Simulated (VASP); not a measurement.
Level of theory: rev-vdW-DF2, VASP's PBE PAW potentials (set 64) (plane waves; VASP).

VASP ran on this input.

**INCAR**
```
LUSE_VDW = .TRUE.
SYSTEM = Er
GGA = MK
ENCUT = 520   ! plane-wave cut-off (eV)
IBRION = 2
EDIFF = 1E-7   ! SCF stop (eV)
SIGMA = 0.1   ! width (eV)
ZAB_VDW = -1.8867
LCHARG = .FALSE.
LWAVE = .FALSE.
ISMEAR = 1
LMAXMIX = 6
PARAM1 = 0.1234568
ALGO = Normal
ISIF = 4   ! ions and shape, fixed volume
LREAL = .FALSE.
NELM = 100
PREC = Accurate
NSW = 30
PARAM2 = 0.7114
EDIFFG = -0.01
AGGAC = 0.0
LASPH = .TRUE.   ! aspherical one-centre terms
```

File KPOINTS:
```
Automatic mesh
0
G
12 12 7
0 0 0
```

File POSCAR:
```
Er
1
    1.7889268948    -3.0985118376     0.0000000000
    1.7889268948     3.0985118376     0.0000000000
    0.0000000000     0.0000000000     5.5050310407
Er
2
Direct
  0.3333330000   0.6666670000   0.2500000000
  0.6666670000   0.3333330000   0.7500000000
```

POTCAR, in this order: Er_3 (PBE.64 set). Program: vasp_std.

Output of the run:

**OSZICAR**
```
       N       E                     dE             d eps       ncg     rms          rms(c)
DAV:   1     0.532119396017E+02    0.53212E+02   -0.86822E+03  3281   0.136E+03
DAV:   2    -0.185051825995E+01   -0.55062E+02   -0.53662E+02  3319   0.542E+02
DAV:   3    -0.433854956805E+01   -0.24880E+01   -0.23529E+01  3496   0.592E+01
DAV:   4    -0.444684646998E+01   -0.10830E+00   -0.10540E+00  3615   0.113E+01
DAV:   5    -0.445124663760E+01   -0.44002E-02   -0.39690E-02  3366   0.205E+00    0.246E+01
DAV:   6    -0.445764967411E+01   -0.64030E-02   -0.32983E-02  3329   0.319E+00    0.147E+01
DAV:   7    -0.447076091103E+01   -0.13111E-01   -0.50228E-02  3239   0.437E+00    0.360E-01
DAV:   8    -0.447078102067E+01   -0.20110E-04   -0.32113E-03  3159   0.859E-01    0.726E-02
DAV:   9    -0.447080740115E+01   -0.26380E-04   -0.19777E-04  3422   0.186E-01    0.324E-02
DAV:  10    -0.447080525169E+01    0.21495E-05   -0.27665E-05  3352   0.643E-02    0.483E-02
DAV:  11    -0.447080605232E+01   -0.80063E-06   -0.29737E-06  3199   0.187E-02    0.280E-03
DAV:  12    -0.447080622545E+01   -0.17313E-06   -0.18141E-07  1998   0.667E-03    0.214E-03
DAV:  13    -0.447080620837E+01    0.17083E-07   -0.46791E-08  1823   0.973E-03
   1 F= -.44708062E+01 E0= -.44697391E+01  d E =-.447081E+01
       N       E                     dE             d eps       ncg     rms          rms(c)
DAV:   1    -0.447276506867E+01   -0.19588E-02   -0.69137E-02  3064   0.327E+00    0.182E-01
DAV:   2    -0.447188474372E+01    0.88032E-03   -0.17530E-03  3311   0.618E-01    0.107E-01
DAV:   3    -0.447146151371E+01    0.42323E-03   -0.47425E-04  3800   0.247E-01    0.616E-02
DAV:   4    -0.447145860996E+01    0.29038E-05   -0.67171E-05  3271   0.703E-02    0.239E-02
DAV:   5    -0.447145823068E+01    0.37928E-06   -0.24145E-06  3529   0.224E-02    0.292E-03
DAV:   6    -0.447145817009E+01    0.60591E-07   -0.13669E-07  2006   0.538E-03
   2 F= -.44714582E+01 E0= -.44704673E+01  d E =-.651962E-03
       N       E                     dE             d eps       ncg     rms          rms(c)
DAV:   1    -0.447261451417E+01   -0.11563E-02   -0.51522E-02  3021   0.283E+00    0.157E-01
DAV:   2    -0.447195693043E+01    0.65758E-03   -0.13373E-03  3314   0.538E-01    0.936E-02
DAV:   3    -0.447163912572E+01    0.31780E-03   -0.35430E-04  3800   0.214E-01    0.539E-02
DAV:   4    -0.447163672336E+01    0.24024E-05   -0.50441E-05  3312   0.606E-02    0.210E-02
DAV:   5    -0.447163642142E+01    0.30194E-06   -0.18699E-06  3381   0.195E-02    0.274E-03
DAV:   6    -0.447163637213E+01    0.49291E-07   -0.13071E-07  2050   0.508E-03
   3 F= -.44716364E+01 E0= -.44707459E+01  d E =-.830164E-03
```

OUTCAR:
```
------------------------ aborting loop because EDIFF is reached ----------------------------------------
  FORCE on cell =-STRESS in cart. coord.  units (eV):
  Direction    XX          YY          ZZ          XY          YZ          ZX
  --------------------------------------------------------------------------------------
  Total       -0.4385853     -0.4385852     -0.4387457      0.0000000     -0.0000000     -0.0000000
  in kB      -11.5140763    -11.5140732    -11.5182868      0.0000000     -0.0000000     -0.0000000
  external PRESSURE =     -11.5154788 kB  Pullay stress =       0.0000000 kB
  volume of cell :       61.03
      direct lattice vectors                 reciprocal lattice vectors
     1.782636477 -3.087616535  0.000000000     0.280483434 -0.161937208  0.000000000
     1.782636477  3.087616535  0.000000000     0.280483434  0.161937208  0.000000000
    -0.000000000  0.000000000  5.543950936    -0.000000000  0.000000000  0.180376777
 POSITION                                       TOTAL-FORCE (eV/Angst)
 -----------------------------------------------------------------------------------
      1.78264      1.02921      1.38599         0.000000      0.000000      0.000000
      1.78264     -1.02921      4.15796        -0.000000     -0.000000      0.000000
 -----------------------------------------------------------------------------------
    total drift:                                0.000002      0.000087     -0.000012
  FREE ENERGIE OF THE ION-ELECTRON SYSTEM (eV)
  ---------------------------------------------------
  free  energy   TOTEN  =        -4.4716363721 eV

  energy  without entropy=       -4.4689648500  energy(sigma->0) =       -4.47074586

 reached required accuracy - stopping structural energy minimisation
```
(Selected blocks of OUTCAR.)

File CONTCAR:
```
Er
   1.00000000000000
     1.7826364768523251   -3.0876165354940954    0.0000000000000000
     1.7826364768523251    3.0876165354940954    0.0000000000000000
    -0.0000000000000000    0.0000000000000000    5.5439509355887120
  Er
     2
Direct
     0.3333330000000032    0.6666669999999968    0.2500000000000000
     0.6666669999999968    0.3333330000000032    0.7500000000000000
```

The 4f electrons are frozen in the core of the lanthanide potential, so the 4f levels and their magnetism are missing from this metal.

The compound is Er in the hcp structure. This cell is one point of a volume scan, at 1.03 of the reference volume. Symmetry was kept, so distortions that lower it aren't found.
